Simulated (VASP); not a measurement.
Computed with PBEsol GGA, VASP's PBE PAW potentials (set 64) (plane waves; VASP 6.6.1).

The input files of a VASP run:

KPOINTS:
```
Automatic mesh
0
Gamma
13 13 13
0 0 0
```

INCAR:
```
PREC  =  Accurate
LASPH  =  .TRUE.   # aspherical one-centre terms
SIGMA  =  0.1
ISIF  =  3   # ions, shape and volume
ENCUT  =  500   # plane-wave cut-off (eV)
EDIFFG  =  -0.02   # ionic stop
ALGO  =  Normal
GGA  =  PS   # PBEsol
NELM  =  100
EDIFF  =  1E-6   # SCF stop (eV)
IBRION  =  2
LWAVE  =  .FALSE.
LREAL  =  .FALSE.   # projection in real space or not
SYSTEM  =  Cr
LMAXMIX  =  4   # l cut-off of mixed one-centre charges
LCHARG  =  .FALSE.
PSTRESS  =  200   # kbar
ISMEAR  =  1   # Methfessel-Paxton
NSW  =  40
```

File POSCAR:
```
Cr
1
    2.7827289239     0.0000000000     0.0000000000
    0.0000000000     2.7827289239     0.0000000000
    0.0000000000     0.0000000000     2.7827289239
Cr
2
Direct
  0.0000000000   0.0000000000   0.0000000000
  0.5000000000   0.5000000000   0.5000000000
```

POTCAR, in this order: Cr_pv (PBE.64 set). Program: vasp_std.

Energy and stress use the plane-wave basis of the starting cell.

**Question.** Estimate the energy per atom (σ→0), volume per atom, band gap (on the k-mesh).

**Answer.** 
```yaml
energy per atom (σ→0): -10.203 eV/atom
band gap (on the k-mesh): none (metal, semimetal or under 0.01 eV)
volume_per_atom: 10.47 Å^3/atom
```

### OSZICAR
```
...
DAV:   4    -0.204069888901E+02    0.13210E-01   -0.28108E-02  2872   0.206E+00    0.158E-01
DAV:   5    -0.204068242350E+02    0.16466E-03   -0.25920E-03  2968   0.670E-01    0.888E-02
DAV:   6    -0.204067502796E+02    0.73955E-04   -0.98132E-04  2832   0.363E-01    0.341E-02
DAV:   7    -0.204067467881E+02    0.34915E-05   -0.70886E-05  3656   0.975E-02    0.721E-03
DAV:   8    -0.204067438837E+02    0.29044E-05   -0.23863E-06  2216   0.138E-02    0.455E-03
DAV:   9    -0.204067412967E+02    0.25870E-05   -0.11523E-06  1344   0.164E-02    0.228E-03
DAV:  10    -0.204067413615E+02   -0.64847E-07   -0.11979E-07  1344   0.302E-03
   3 F= -.17792931E+02 E0= -.17792946E+02  d E =-.202995E-01
```

The crystal is non-magnetic bcc Cr in its two-atom cubic cell. This run relaxes it under an external pressure of 20 GPa. F and E0 in the last line of OSZICAR include the pV term; the energy per atom in the answer doesn't. Symmetry was kept, so distortions that lower it aren't found. The run is not spin-polarised, so no magnetic state was tried.
